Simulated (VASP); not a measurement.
# SiTe2 (Fm-3m) in VASP: notebook

Aim: see how the results for SiTe2 move with the level of theory and the settings. Levels: PBE, r2SCAN. Tasks: single point.

Program: VASP 6.6.1. These are calculated values, not measurements. Logs are shortened: lines on timing, memory, paths and dates and some standing lists are left out, and cuts for length are marked.

### Step 1. The cell of the first run

The structure is cubic, space group Fm-3m (No. 225). The conventional cell has a = 6.934 Å, b = 6.934 Å, c = 6.934 Å, α = 90.00°, β = 90.00°, γ = 90.00°. Within 4.0 Å of Si (site symmetry m-3m) lie 8 Te at 3.00 Å. Within 4.0 Å of Te (site symmetry -43m) lie 4 Si at 3.00 Å and 6 Te at 3.47 Å.

### Step 2. Single point, PBE

The input, INCAR:

```
SYSTEM = SiTe2
ALGO     = Normal         ! electronic algorithm
EDIFF    = 1E-6           ! SCF threshold, eV
ENCUT    = 500            ! plane-wave cutoff, eV
GGA      = PE             ! functional
GGA_COMPAT= .False.      
ISIF     = 2              ! what is computed and relaxed
ISMEAR   = -1             ! smearing method
LASPH    = .True.         ! aspherical terms in the spheres
LCHARG   = .True.         ! write CHGCAR
LELF     = .True.         ! ELF
LREAL    = .False.        ! projectors in reciprocal space
LVHAR    = .True.       
LWAVE    = .False.        ! write WAVECAR
NBANDS   = 15             ! bands
NELM     = 120            ! most SCF steps
PREC     = Accurate       ! precision mode
SIGMA    = 0.02           ! smearing width, eV
```

The input, KPOINTS:

```
k-points
0
Gamma
  6 6 6
  0 0 0
```

The input, POSCAR:

```
SiTe2
1.0
    0.0000000000      3.4670962141      3.4670962141
    3.4670962141      0.0000000000      3.4670962141
    3.4670962141      3.4670962141      0.0000000000
Si Te
1 2
Direct
    0.0000000000      0.0000000000      0.0000000000
    0.2500000000      0.2500000000      0.2500000000
    0.7500000000      0.7500000000      0.7500000000
```

Potentials or basis: VASP PAW PBE potentials, release 64 (Si, Te).

Launch:

```console
> cat potpaw_PBE.64/Si/POTCAR potpaw_PBE.64/Te/POTCAR > POTCAR
> mpirun -np 1 vasp_std > vasp.out
```

OUTCAR:

```text
SYSTEM = SiTe2
   EDIFF = 1E-6
   ENCUT = 500
   GGA = PE
   ISIF = 2
   ISMEAR = -1
   LASPH = .True.
   LREAL = .False.
   NELM = 120
   PREC = Accurate

 ion  position               nearest neighbor table
   1  0.000  0.000  0.000-   2 3.00   3 3.00   3 3.00   3 3.00   3 3.00   2 3.00   2 3.00   2 3.00

   2  0.250  0.250  0.250-   1 3.00   1 3.00   1 3.00   1 3.00   3 3.47   3 3.47   3 3.47   3 3.47
                             3 3.47   3 3.47
   3  0.750  0.750  0.750-   1 3.00   1 3.00   1 3.00   1 3.00   2 3.47   2 3.47   2 3.47   2 3.47
                             2 3.47   2 3.47

  LATTYP: Found a face centered cubic cell.
 ALAT       =     6.9341924282

  Lattice vectors:

 A1 = (   0.0000000000,   3.4670962141,   3.4670962141)
 A2 = (   3.4670962141,   0.0000000000,   3.4670962141)
 A3 = (   3.4670962141,   3.4670962141,   0.0000000000)

Analysis of symmetry for initial positions (statically):
=====================================================================
 Subroutine PRICEL returns:
 Original cell was already a primitive cell.

 Routine SETGRP: Setting up the symmetry group for a
 face centered cubic supercell.

 Subroutine GETGRP returns: Found 48 space group operations
 (whereof 48 operations were pure point group operations)
 out of a pool of 48 trial point group operations.

The static configuration has the point symmetry O_h .

Analysis of symmetry for dynamics (positions and initial velocities):
=====================================================================
 Subroutine PRICEL returns:
 Original cell was already a primitive cell.

 Routine SETGRP: Setting up the symmetry group for a
 face centered cubic supercell.

 Subroutine GETGRP returns: Found 48 space group operations
 (whereof 48 operations were pure point group operations)
 out of a pool of 48 trial point group operations.

The dynamic configuration has the point symmetry O_h .

 Subroutine INISYM returns: Found 48 space group operations
 (whereof 48 operations are pure point group operations),
 and found     1 'primitive' translations

----------------------------------------------------------------------------------------

                                     Primitive cell

  volume of cell :      83.3542

  direct lattice vectors                    reciprocal lattice vectors
     0.000000000  3.467096214  3.467096214    -0.144212900  0.144212900  0.144212900
     3.467096214  0.000000000  3.467096214     0.144212900 -0.144212900  0.144212900
     3.467096214  3.467096214  0.000000000     0.144212900  0.144212900 -0.144212900

  length of vectors
     4.903214488  4.903214488  4.903214488     0.249784070  0.249784070  0.249784070

  position of ions in fractional coordinates (direct lattice)
     0.000000000  0.000000000  0.000000000
     0.250000000  0.250000000  0.250000000
     0.750000000  0.750000000  0.750000000

  ion indices of the primitive-cell ions
   primitive index   ion index
                 1           1
                 2           2
                 3           3

----------------------------------------------------------------------------------------

 KPOINTS: k-points

Automatic generation of k-mesh.
 Grid dimensions read from file:
 generate k-points for:    6    6    6

 Generating k-lattice:

  Cartesian coordinates                     Fractional coordinates (reciprocal lattice)
    -0.024035483  0.024035483  0.024035483     0.166666667  0.000000000  0.000000000
     0.024035483 -0.024035483  0.024035483     0.000000000  0.166666667  0.000000000
     0.024035483  0.024035483 -0.024035483     0.000000000  0.000000000  0.166666667

  Length of vectors
     0.041630678  0.041630678  0.041630678

  Shift w.r.t. Gamma in fractional coordinates (k-lattice)
     0.000000000  0.000000000  0.000000000

 Subroutine IBZKPT returns following result:
 ===========================================

 Found     16 irreducible k-points:

 Following reciprocal coordinates:
            Coordinates               Weight
  0.000000  0.000000  0.000000      1.000000
  0.166667  0.000000  0.000000      8.000000
  0.333333  0.000000  0.000000      8.000000
  0.500000  0.000000  0.000000      4.000000
  0.166667  0.166667  0.000000      6.000000
  0.333333  0.166667  0.000000     24.000000
[... 8 lines left out ...]
 -0.333333  0.333333  0.166667     24.000000
 -0.333333  0.500000  0.166667     12.000000
   k-points           NKPTS =     16   k-points in BZ     NKDIM =     16   number of bands    NBANDS=     15
   number of dos      NEDOS =    301   number of ions     NIONS =      3
   total plane-waves  NPLWV =  46656
   dimension x,y,z NGX =    36 NGY =   36 NGZ =   36
   dimension x,y,z NGXF=    72 NGYF=   72 NGZF=   72
   ions per type =               1   2
   NGX,Y,Z   is equivalent  to a cutoff of  12.21, 12.21, 12.21 a.u.
   NGXF,Y,Z  is equivalent  to a cutoff of  24.41, 24.41, 24.41 a.u.
 SYSTEM =  SiTe2
   PREC   = accura    normal or accurate (medium, high low for compatibility)
   ISTART =      0    job   : 0-new  1-cont  2-samecut
   ICHARG =      2    charge: 1-file 2-atom 10-const
   ISPIN  =      1    spin polarized calculation?
   LNONCOLLINEAR =      F non collinear calculations
   LSORBIT =      F    spin-orbit coupling
   LASPH  =      T    aspherical Exc in radial PAW
   ENCUT  =  500.0 eV  36.75 Ry    6.06 a.u.   8.94  8.94  8.94*2*pi/ulx,y,z
   NELM   =    120;   NELMIN=  2; NELMDL= -5     # of ELM steps
   EDIFF  = 0.1E-05   stopping-criterion for ELM
   LREAL  =      F    real-space projection
   EDIFFG = 0.1E-04   stopping-criterion for IOM
   NSW    =      0    number of steps for IOM
   IBRION =     -1    ionic relax: 0-MD 1-quasi-New 2-CG
   NFREE  =      0    steps in history (QN), initial steepest desc. (CG)
   ISIF   =      2    stress and relaxation
   ISYM   =      2    0-nonsym 1-usesym 2-fastsym
   POTIM  = 0.5000    time-step for ionic-motion
   TEBEG  =    0.0;   TEEND  =   0.0 temperature during run
   PSTRESS=    0.0 pullay stress
   NELECT =      16.0000    total number of electrons
   NUPDOWN=      -1.0000    fix difference up-down
   EMIN   =  10.00;   EMAX   =-10.00  energy-range for DOS
   EFERMI =   0.00;   METHOD = LEGACY
   ISMEAR =    -1;   SIGMA  =   0.02  broadening in eV -4-tet -1-fermi 0-gaus
   EFERMI_NEDOS =   21; number of points for ismear=-14 and -15
   IALGO  =     38    algorithm
   IMIX   =      4    mixing-type and parameters
     AMIX     =   0.40;   BMIX     =  1.00
     AMIX_MAG =   1.60;   BMIX_MAG =  1.00
  volume/ion in A,a.u.               =      27.78       187.50
  Fermi-wavevector in a.u.,A,eV,Ry     =   0.944363  1.784587 12.133966  0.891821
  Thomas-Fermi vector in A             =   2.072160
   LORBIT       =      0    0 simple, 1 ext, 2 COOP (PROOUT), +10 PAW based schemes
   GGA     = PE    functional components
   LHFCALC =     F    Hartree Fock is set to
   AEXX    =    0.0000 exact exchange contribution
   IVDW    =     0    specifies the selected vdW correction
   LEPSILON=     F    determine dielectric tensor
   LRPA    =     F    only Hartree local field effects (RPA)
 non-spin polarized calculation
  energy-cutoff  :      500.00
  volume of cell :       83.35
 maximum number of plane-waves:      2138
   NGX = 17   NGY = 17   NGZ = 17

 number of electron      16.0000000 magnetization

 Free energy of the ion-electron system (eV)
  ---------------------------------------------------
  ext. energy  EPLUGINS =         0.00000000
  ---------------------------------------------------
  free energy    TOTEN  =       -10.38870464 eV

  energy without entropy =      -10.38065655  energy(sigma->0) =      -10.38468060

 E-fermi :   6.5863     XC(G=0):  -9.4791

 val. band max:        6.5779984133   @ k =   0.5000   0.3333   0.0000
 cond. band min:       6.5957984952   @ k =   0.5000   0.1667   0.0000
 fundamental gap:      0.0178000819
 Fermi energy:         6.5863002011

 k-point     1 :       0.0000    0.0000    0.0000
  band No.  band energies     occupation
      1      -6.8416      2.00000
      2      -2.7578      2.00000
      3       2.1403      2.00000
      4       3.2551      2.00000
      5       3.2551      2.00000
      6       3.2551      2.00000
      7       4.6719      2.00000
      8       4.6719      2.00000
      9       4.6719      2.00000
     10       8.0713      0.00000
     11       8.0713      0.00000
     12       8.0713      0.00000
     13      10.7970      0.00000
     14      10.7970      0.00000
     15      12.4481      0.00000

 k-point     2 :       0.1667    0.0000    0.0000
  band No.  band energies     occupation
      1      -6.6307      2.00000
      2      -3.0961      2.00000
      3       1.2597      2.00000
      4       3.1358      2.00000
      5       3.1358      2.00000
      6       3.2694      2.00000
      7       4.6513      2.00000
      8       4.6513      2.00000
      9       6.1105      2.00000
     10       8.0506      0.00000
     11       8.0506      0.00000
     12       8.1017      0.00000
     13      11.7814      0.00000
     14      11.7814      0.00000
     15      13.2565      0.00000

 k-point     3 :       0.3333    0.0000    0.0000
  band No.  band energies     occupation
      1      -6.0197      2.00000
      2      -3.9743      2.00000
      3       0.2301      2.00000
      4       3.0005      2.00000
      5       3.0005      2.00000
      6       3.7103      2.00000
      7       4.3697      2.00000
      8       4.3697      2.00000
      9       7.0846      0.00000
     10       8.7368      0.00000
     11       8.7368      0.00000
     12       9.6507      0.00000
     13      12.7514      0.00000
     14      13.1822      0.00000
     15      13.1822      0.00000

 k-point     4 :       0.5000    0.0000    0.0000
  band No.  band energies     occupation
      1      -5.2062      2.00000
      2      -4.9286      2.00000
      3      -0.1170      2.00000
      4       2.9736      2.00000
      5       2.9736      2.00000
      6       3.8934      2.00000
      7       4.1653      2.00000
      8       4.1653      2.00000
      9       7.4837      0.00000
     10       9.5183      0.00000
     11       9.5183      0.00000
     12      10.3763      0.00000
     13      12.3902      0.00000
     14      12.3902      0.00000
     15      12.9143      0.00000
[... 163 lines left out ...]
 k-point    14 :       0.5000    0.3333    0.1667
  band No.  band energies     occupation
      1      -5.5642      2.00000
      2      -4.1361      2.00000
      3      -1.0169      2.00000
      4       1.5972      2.00000
      5       2.7563      2.00000
      6       4.1028      2.00000
      7       5.7410      2.00000
      8       6.0259      2.00000
      9       7.1146      0.00000
     10       8.7593      0.00000
     11       9.2197      0.00000
     12      10.4957      0.00000
     13      11.8957      0.00000
     14      13.2873      0.00000
     15      14.3425      0.00000

 k-point    15 :      -0.3333    0.3333    0.1667
  band No.  band energies     occupation
      1      -4.8666      2.00000
      2      -4.7738      2.00000
      3      -1.4556      2.00000
      4       1.3352      2.00000
      5       3.3817      2.00000
      6       3.5464      2.00000
      7       5.8631      2.00000
      8       6.6339      0.16909
      9       7.2381      0.00000
     10       8.4886      0.00000
     11      10.0747      0.00000
     12      10.0772      0.00000
     13      12.5827      0.00000
     14      13.6191      0.00000
     15      14.6001      0.00000

 k-point    16 :      -0.3333    0.5000    0.1667
  band No.  band energies     occupation
      1      -5.0035      2.00000
      2      -4.3785      2.00000
      3      -1.8589      2.00000
      4       1.0818      2.00000
      5       2.4881      2.00000
      6       4.9559      2.00000
      7       5.0792      2.00000
      8       7.4675      0.00000
      9       8.1514      0.00000
     10       8.6559      0.00000
     11       9.6556      0.00000
     12      10.1190      0.00000
     13      12.9783      0.00000
     14      13.9015      0.00000
     15      14.2351      0.00000

------------------------ aborting loop because EDIFF is reached ----------------------------------------

  FORCE on cell =-STRESS in cart. coord.  units (eV):
  Direction    XX          YY          ZZ          XY          YZ          ZX
  --------------------------------------------------------------------------------------
  -------------------------------------------------------------------------------------
  Total        0.1545506      0.1545506      0.1545506      0.0000000     -0.0000000     -0.0000000
  in kB        2.9706650      2.9706650      2.9706650      0.0000000     -0.0000000     -0.0000000
  external PRESSURE =       2.9706650 kB  Pullay stress =       0.0000000 kB

 VOLUME and BASIS-vectors are now :
 -----------------------------------------------------------------------------
  energy-cutoff  :      500.00
  volume of cell :       83.35
      direct lattice vectors                 reciprocal lattice vectors
     0.000000000  3.467096214  3.467096214    -0.144212900  0.144212900  0.144212900
     3.467096214  0.000000000  3.467096214     0.144212900 -0.144212900  0.144212900
     3.467096214  3.467096214  0.000000000     0.144212900  0.144212900 -0.144212900

 POSITION                                       TOTAL-FORCE (eV/Angst)
 -----------------------------------------------------------------------------------
      0.00000      0.00000      0.00000         0.000000      0.000000      0.000000
      1.73355      1.73355      1.73355        -0.000000     -0.000000     -0.000000
      5.20064      5.20064      5.20064         0.000000      0.000000      0.000000
 -----------------------------------------------------------------------------------
    total drift:                                0.000000      0.000000      0.000000

  FREE ENERGIE OF THE ION-ELECTRON SYSTEM (eV)
  ---------------------------------------------------
  free  energy   TOTEN  =       -10.3887046427 eV

  energy  without entropy=      -10.3806565547  energy(sigma->0) =      -10.38468060
```

Wall time 11 s (1 thread of Intel Xeon 8481C, shared host); peak memory 0.21 GiB.

Results:

| Quantity | Value |
| --- | --- |
| Free energy | -10.3887 eV |
| Pressure | 0.3 GPa |
| Band gap on the k mesh | zero (bands 8 and 9 overlap by 2.80 eV) |

Caveat: the structure was generated, so it needn't be the stable form of SiTe2; spin-orbit coupling is left out, which moves the levels of the heavy elements.

[end of part 1 of 2]

The gap in the log of VASP goes by the Fermi energy; the results here count the filled bands.